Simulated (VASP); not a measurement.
Method: PBEsol GGA, VASP's PBE PAW potentials (set 64) (plane waves; VASP).

VASP ran on this input.

INCAR:
```
# general
SYSTEM  = ZrSe2
PREC    = Accurate
ENCUT   = 480
LREAL   = .FALSE.
LASPH   = .TRUE.

# electronic loop
EDIFF   = 1E-6
NELM    = 100
ALGO    = Normal
LMAXMIX = 4

# smearing
ISMEAR  = 0
SIGMA   = 0.05

# functional
GGA     = PS

# ions
IBRION  = 2
NSW     = 60
ISIF    = 3
EDIFFG  = -0.02

# output
LWAVE   = .FALSE.
LCHARG  = .FALSE.
```

### KPOINTS
```
Automatic mesh
0
Gamma
6 6 4
0 0 0
```

POSCAR:
```
ZrSe2
1
    3.7512704252     0.0000000000     0.0000000000
   -1.8756352126     3.2486957091     0.0000000000
   -0.0000000000     0.0000000000     6.1596239380
Zr Se
1 2
Direct
  1.0000000000   0.0000000000   0.0000000000
  0.3333330000   0.6666670000   0.2558384124
  0.6666670000   0.3333330000   0.7441615876
```

POTCAR, in this order: Zr_sv Se (PBE.64 set). Program: vasp_std.

What VASP printed:

**OSZICAR**
```
       N       E                     dE             d eps       ncg     rms          rms(c)
DAV:   1     0.165965340878E+03    0.16597E+03   -0.11444E+04   768   0.129E+03
DAV:   2    -0.128255992840E+02   -0.17879E+03   -0.17721E+03  1008   0.299E+02
DAV:   3    -0.221406657466E+02   -0.93151E+01   -0.93005E+01  1344   0.631E+01
DAV:   4    -0.223628998421E+02   -0.22223E+00   -0.22219E+00  1024   0.852E+00
DAV:   5    -0.223672512759E+02   -0.43514E-02   -0.43513E-02  1208   0.927E-01    0.145E+01
DAV:   6    -0.208793843964E+02    0.14879E+01   -0.69328E+00   936   0.141E+01    0.598E+00
DAV:   7    -0.207970934245E+02    0.82291E-01   -0.48814E-01   936   0.420E+00    0.262E+00
DAV:   8    -0.207905639045E+02    0.65295E-02   -0.91433E-02  1048   0.186E+00    0.522E-01
DAV:   9    -0.207906342738E+02   -0.70369E-04   -0.94783E-03   952   0.777E-01    0.210E-01
DAV:  10    -0.207907563286E+02   -0.12205E-03   -0.91269E-04  1232   0.242E-01    0.779E-02
DAV:  11    -0.207907351487E+02    0.21180E-04   -0.44469E-05   912   0.487E-02    0.228E-02
DAV:  12    -0.207907405541E+02   -0.54054E-05   -0.25656E-05   976   0.338E-02    0.706E-03
DAV:  13    -0.207907406929E+02   -0.13875E-06   -0.61824E-07   664   0.510E-03
   1 F= -.20790741E+02 E0= -.20790704E+02  d E =-.207907E+02
       N       E                     dE             d eps       ncg     rms          rms(c)
DAV:   1    -0.207929175016E+02   -0.21769E-02   -0.73805E-02   784   0.244E+00    0.387E-01
DAV:   2    -0.207914324091E+02    0.14851E-02   -0.45067E-03   880   0.611E-01    0.136E-01
DAV:   3    -0.207910041793E+02    0.42823E-03   -0.16128E-03  1088   0.303E-01    0.648E-02
DAV:   4    -0.207910269272E+02   -0.22748E-04   -0.10636E-04  1032   0.717E-02    0.327E-02
DAV:   5    -0.207910419440E+02   -0.15017E-04   -0.50342E-05  1208   0.376E-02    0.150E-02
DAV:   6    -0.207910476129E+02   -0.56690E-05   -0.80993E-06  1296   0.182E-02    0.435E-03
DAV:   7    -0.207910480045E+02   -0.39157E-06   -0.47619E-07   496   0.592E-03
   2 F= -.20791048E+02 E0= -.20790977E+02  d E =-.307312E-03
       N       E                     dE             d eps       ncg     rms          rms(c)
DAV:   1    -0.207910832202E+02   -0.35607E-04   -0.12549E-03   784   0.318E-01    0.506E-02
DAV:   2    -0.207910575606E+02    0.25660E-04   -0.76815E-05   904   0.799E-02    0.179E-02
DAV:   3    -0.207910499833E+02    0.75773E-05   -0.27604E-05  1112   0.397E-02    0.842E-03
DAV:   4    -0.207910506469E+02   -0.66359E-06   -0.16101E-06   648   0.946E-03
   3 F= -.20791051E+02 E0= -.20790974E+02  d E =-.309954E-03
       N       E                     dE             d eps       ncg     rms          rms(c)
DAV:   1    -0.207913645477E+02   -0.31456E-03   -0.24624E-02   768   0.120E+00    0.107E-01
DAV:   2    -0.207912491364E+02    0.11541E-03   -0.14419E-03   936   0.224E-01    0.482E-02
DAV:   3    -0.207912199041E+02    0.29232E-04   -0.99796E-05  1016   0.638E-02    0.283E-02
DAV:   4    -0.207912094731E+02    0.10431E-04   -0.22918E-05  1120   0.346E-02    0.807E-03
DAV:   5    -0.207912090796E+02    0.39354E-06   -0.16725E-06   640   0.906E-03
   4 F= -.20791209E+02 E0= -.20791089E+02  d E =-.158433E-03
       N       E                     dE             d eps       ncg     rms          rms(c)
DAV:   1    -0.207912114761E+02   -0.20030E-05   -0.19170E-04   800   0.105E-01    0.940E-03
DAV:   2    -0.207912106329E+02    0.84323E-06   -0.11260E-05   944   0.202E-02    0.404E-03
DAV:   3    -0.207912104364E+02    0.19654E-06   -0.65965E-07   488   0.550E-03
   5 F= -.20791210E+02 E0= -.20791095E+02  d E =-.159789E-03
```

OUTCAR:
```
------------------------ aborting loop because EDIFF is reached ----------------------------------------
  FORCE on cell =-STRESS in cart. coord.  units (eV):
  Direction    XX          YY          ZZ          XY          YZ          ZX
  --------------------------------------------------------------------------------------
  Total        0.0021509      0.0021509     -0.0559368      0.0000000      0.0000000     -0.0000000
  in kB        0.0460890      0.0460890     -1.1985939      0.0000000      0.0000000     -0.0000000
  external PRESSURE =      -0.3688053 kB  Pullay stress =       0.0000000 kB
  volume of cell :       74.77
      direct lattice vectors                 reciprocal lattice vectors
     3.741305130  0.000000000  0.000000000     0.267286405  0.154317868 -0.000000000
    -1.870652565  3.240065509 -0.000000000    -0.000000000  0.308635735  0.000000000
     0.000000000  0.000000000  6.168214894    -0.000000000  0.000000000  0.162121459
  FREE ENERGIE OF THE ION-ELECTRON SYSTEM (eV)
  ---------------------------------------------------
  free  energy   TOTEN  =       -20.7912104364 eV

  energy  without entropy=      -20.7909785951  energy(sigma->0) =      -20.79109452

 reached required accuracy - stopping structural energy minimisation
```
(Selected blocks of OUTCAR.)

**CONTCAR**
```
ZrSe2
   1.00000000000000
     3.7413051303465141    0.0000000000000000    0.0000000000000000
    -1.8706525651732571    3.2400655088117531   -0.0000000000000000
     0.0000000000000000    0.0000000000000000    6.1682148937123067
  Zr              Se
     1     2
Direct
     0.0000000000000000    0.0000000000000000    0.0000000000000000
     0.3333330000000032    0.6666669999999968    0.2565775205923903
     0.6666669999999968    0.3333330000000032    0.7434224794076097
```

### OUTCAR
```
 val. band max:        4.5235694732   @ k =   0.0000   0.0000   0.0000

 cond. band min:       4.6436019033   @ k =   0.5000   0.0000   0.5000


 Fermi energy:         4.5804558722

 k-point     1 :       0.0000    0.0000    0.0000
  band No.  band energies     occupation
      1     -44.8321      2.00000
      2     -22.9304      2.00000
      3     -22.8002      2.00000
      4     -22.8001      2.00000
      5      -8.8634      2.00000
      6      -7.5502      2.00000
      7      -0.4373      2.00000
      8       1.8428      2.00000
      9       1.8428      2.00000
     10       4.4852      1.99295
     11       4.5236      1.89242
     12       4.5236      1.89238
     13       5.5282      0.00000
     14       5.5282      0.00000
     15       5.8625      0.00000
     16       8.7502      0.00000

 k-point     2 :       0.1667    0.0000    0.0000
  band No.  band energies     occupation
      1     -44.8284      2.00000
      2     -22.9176      2.00000
      3     -22.8548      2.00000
      4     -22.8119      2.00000
      5      -8.6067      2.00000
      6      -7.5673      2.00000
      7      -0.0455      2.00000
      8       1.4711      2.00000
      9       1.9710      2.00000
     10       2.7450      2.00000
     11       3.7634      2.00000
     12       4.2728      2.00000
     13       5.4418      0.00000
     14       6.2831      0.00000
     15       6.3297      0.00000
     16       8.4101      0.00000

 k-point     3 :       0.3333    0.0000    0.0000
  band No.  band energies     occupation
      1     -44.8209      2.00000
      2     -22.9629      2.00000
      3     -22.8906      2.00000
      4     -22.8352      2.00000
      5      -8.0437      2.00000
      6      -7.5872      2.00000
      7       0.4887      2.00000
      8       0.9601      2.00000
      9       1.3845      2.00000
     10       2.0682      2.00000
     11       3.0707      2.00000
     12       3.2139      2.00000
     13       5.0491      0.00000
...
```

Without a dispersion term in the relaxation, distances and binding between the weakly bound layers, chains or molecules are unreliable, and so is what depends on them.

The compound is ZrSe2 in the 1T layered structure. This run relaxes it. Symmetry was kept, so distortions that lower it aren't found. The start is the result of an earlier pass.
